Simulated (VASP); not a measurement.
All values below come from PBEsol GGA with spin-orbit coupling, VASP's PBE PAW potentials (set 64) (plane waves; VASP).

VASP input:

### KPOINTS
```
Regular mesh
0
gamma
  5 5 4
```

### INCAR
```
# general
SYSTEM     = PbO
PREC       = Accurate
ENCUT      = 520
LREAL      = F
LASPH      = T

# electronic loop
EDIFF      = 1E-6
NELM       = 100
ALGO       = Normal
LMAXMIX    = 4

# smearing
ISMEAR     = 0
SIGMA      = 0.05

# functional
GGA        = PS
GGA_COMPAT = F

# spin
MAGMOM     = 0 0 0 0 0 0 0 0 0 0 0 0
LSORBIT    = T

# output
LWAVE      = F
LCHARG     = F
```

### POSCAR
```
PbO
1
    3.9897209458     0.0000000000     0.0000000000
    0.0000000000     3.9897209458     0.0000000000
    0.0000000000     0.0000000000     5.0319030177
Pb O
2 2
Direct
  0.5000000000   0.0000000000   0.7642971501
  0.0000000000   0.5000000000   0.2357028499
  0.5000000000   0.5000000000   0.0000000000
  0.0000000000   0.0000000000   0.0000000000
```

**KPOINTS_OPT**
```
k-points along high-symmetry lines
5
Line-mode
Reciprocal
  0.000000   0.000000   0.000000 ! GAMMA
  0.000000   0.500000   0.000000 ! X

  0.000000   0.500000   0.000000 ! X
  0.500000   0.500000   0.000000 ! M

  0.500000   0.500000   0.000000 ! M
  0.000000   0.000000   0.000000 ! GAMMA

  0.000000   0.000000   0.000000 ! GAMMA
  0.000000   0.000000   0.500000 ! Z

  0.000000   0.000000   0.500000 ! Z
  0.000000   0.500000   0.500000 ! R

  0.000000   0.500000   0.500000 ! R
  0.500000   0.500000   0.500000 ! A

  0.500000   0.500000   0.500000 ! A
  0.000000   0.000000   0.500000 ! Z

  0.000000   0.500000   0.000000 ! X
  0.000000   0.500000   0.500000 ! R

  0.500000   0.500000   0.000000 ! M
  0.500000   0.500000   0.500000 ! A
```

POTCAR, in this order: Pb_d O (PBE.64 set). Program: vasp_ncl.

What VASP printed:

**OSZICAR**
```
       N       E                     dE             d eps       ncg     rms          rms(c)
DAV:   1     0.549808791887E+03    0.54981E+03   -0.19102E+04  1728   0.199E+03
DAV:   2     0.716134726576E+02   -0.47820E+03   -0.45923E+03  1776   0.564E+02
DAV:   3    -0.207385852973E+02   -0.92352E+02   -0.87896E+02  2304   0.263E+02
DAV:   4    -0.274016447083E+02   -0.66631E+01   -0.66006E+01  2288   0.730E+01
DAV:   5    -0.275579872519E+02   -0.15634E+00   -0.15615E+00  2248   0.130E+01    0.112E+01
DAV:   6    -0.237564028020E+02    0.38016E+01   -0.19999E+01  2720   0.442E+01    0.500E+00
DAV:   7    -0.236686606170E+02    0.87742E-01   -0.28131E+00  2496   0.151E+01    0.256E+00
DAV:   8    -0.236588067148E+02    0.98539E-02   -0.78713E-01  2616   0.703E+00    0.110E+00
DAV:   9    -0.236282002713E+02    0.30606E-01   -0.11228E-01  2840   0.446E+00    0.230E-01
DAV:  10    -0.236301080965E+02   -0.19078E-02   -0.17271E-02  2072   0.932E-01    0.123E-01
DAV:  11    -0.236307661739E+02   -0.65808E-03   -0.12874E-03  2736   0.486E-01    0.795E-02
DAV:  12    -0.236305916487E+02    0.17453E-03   -0.86342E-04  2824   0.403E-01    0.169E-02
DAV:  13    -0.236306038926E+02   -0.12244E-04   -0.12607E-04  2488   0.868E-02    0.229E-02
DAV:  14    -0.236305969149E+02    0.69777E-05   -0.21704E-05  1920   0.532E-02    0.573E-03
DAV:  15    -0.236305969416E+02   -0.26736E-07   -0.11185E-05  2056   0.220E-02    0.459E-03
DAV:  16    -0.236305969937E+02   -0.52032E-07   -0.13903E-06  1496   0.173E-02
   1 F= -.23630597E+02 E0= -.23630597E+02  d E =-.298096E-14  mag=     0.0000    -0.0000    -0.0000
       N       E                     dE             ncg
       N       E                     dE             ncg
       N       E                     dE             ncg
```

OUTCAR:
```
------------------------ aborting loop because EDIFF is reached ----------------------------------------
  FORCE on cell =-STRESS in cart. coord.  units (eV):
  Direction    XX          YY          ZZ          XY          YZ          ZX
  --------------------------------------------------------------------------------------
  Total       -0.1148253     -0.1148253      0.0393100      0.0000000      0.0000000      0.0000000
  in kB       -2.2968416     -2.2968416      0.7863154      0.0000000      0.0000000      0.0000000
  external PRESSURE =      -1.2691226 kB  Pullay stress =       0.0000000 kB
  volume of cell :       80.10
      direct lattice vectors                 reciprocal lattice vectors
     3.989720946  0.000000000  0.000000000     0.250644096  0.000000000  0.000000000
     0.000000000  3.989720946  0.000000000     0.000000000  0.250644096  0.000000000
     0.000000000  0.000000000  5.031903018     0.000000000  0.000000000  0.198731970
 POSITION                                       TOTAL-FORCE (eV/Angst)
 -----------------------------------------------------------------------------------
      1.99486      0.00000      3.84587         0.000000      0.000000     -0.010617
      0.00000      1.99486      1.18603        -0.000000      0.000000      0.010617
      1.99486      1.99486      0.00000        -0.000000      0.000000      0.000000
      0.00000      0.00000      0.00000         0.000000     -0.000000      0.000000
 -----------------------------------------------------------------------------------
    total drift:                                0.000000      0.000000      0.000000
  FREE ENERGIE OF THE ION-ELECTRON SYSTEM (eV)
  ---------------------------------------------------
  free  energy   TOTEN  =       -23.6305969937 eV

  energy  without entropy=      -23.6305969937  energy(sigma->0) =      -23.63059699

 Ion:    1  E_soc:     -0.7816527

 Ion:    2  E_soc:     -0.7816527

 Ion:    3  E_soc:     -0.0009810

 Ion:    4  E_soc:     -0.0009810
```
(Selected blocks of OUTCAR.)

Without a dispersion term in the relaxation, distances and binding between the weakly bound layers, chains or molecules are unreliable, and so is what depends on them.

The compound is PbO in the litharge structure. It was relaxed first.
